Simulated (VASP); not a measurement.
Runs of VASP 6.6.1 on MoSeS. The cell holds a slab with vacuum, 3 atoms: a = 3.217 Å, b = 3.217 Å, c = 21.229 Å, α = 90.00°, β = 90.00°, γ = 120.00°. The cell was built by a generator and needn't be a form met in nature.

| task | level | potentials or basis | cell | cutoff (eV) | dipole correction | by perturbation theory | gap on the mesh (eV) | moment (μB) | relaxed volume (Å³/atom) | largest force (eV/Å) |
| --- | --- | --- | --- | --- | --- | --- | --- | --- | --- | --- |
| band structure | PBE+D3(BJ) | VASP PAW PBE potentials, release 64 (Mo_sv, S, Se) | P3m1, 63.44 Å³/atom | 520 | yes | - | 1.67 | 0.00 | - | 0.01 |
| relaxation of cell and atoms | PBE+D3(BJ) | VASP PAW PBE potentials, release 64 (Mo_sv, S, Se) | relaxed | 600 | - | - | 1.67 | 0.00 | (a) | 0.01 |
| relaxation of cell and atoms | r2SCAN+rVV10 | VASP PAW PBE potentials, release 64 (Mo_sv, S, Se) | relaxed | 600 | - | - | 1.67 | 0.00 | 64.32 | - |
| relaxation of cell and atoms | PBE | VASP PAW PBE potentials, release 64 (Mo_sv, S, Se) | relaxed | 600 | - | - | (c) | 0.00 | 64.79 | - |
| phonons | PBE+D3(BJ) | VASP PAW PBE potentials, release 64 (Mo_sv, S, Se) | P3m1, 63.44 Å³/atom | 600 | - | no | - | 0.00 | - | - |
| relaxation of cell and atoms | LDA | VASP PAW LDA potentials, release 64 (Mo_sv, S, Se) | relaxed | 600 | - | - | (b) | 0.00 | 62.12 | - |
| relaxation of cell and atoms | PBEsol | VASP PAW PBE potentials, release 64 (Mo_sv, S, Se) | relaxed | 600 | - | - | 1.70 | 0.00 | 62.91 | - |

Alike in all rows: spin collinear, ferromagnetic start; k mesh 12 × 12 × 1; smearing gaussian 0.03 eV.

Task: Estimate the missing entries.

Result: (a) 63.48; (b) 1.75; (c) 1.56.

Caveats: the PAW data sets were made with another functional, which shifts forces and pressure a little (some runs).

A k mesh can miss the band edges, and the runs leave out spin-orbit coupling on Mo, Se.

Run times: 7 timed runs behind this needed 3.9 to 56 min of wall time each (median 11 min), on 1 to 2 MPI ranks of various AMD EPYC and Intel Xeon processors. Of these: PBEsol cell relaxation (3 atoms), 3.9 min on one MPI rank; PBE+D3(BJ) band structure (3 atoms), 7.5 min on 2 MPI ranks; PBE cell relaxation (3 atoms), 8.5 min on one MPI rank; LDA cell relaxation (3 atoms), 11 min on one MPI rank; PBE+D3(BJ) cell relaxation (3 atoms), 12 min on one MPI rank; PBE+D3(BJ) phonon run, 56 min on one MPI rank. This isn't a like-for-like benchmark. The hosts were shared, so the times are rough.
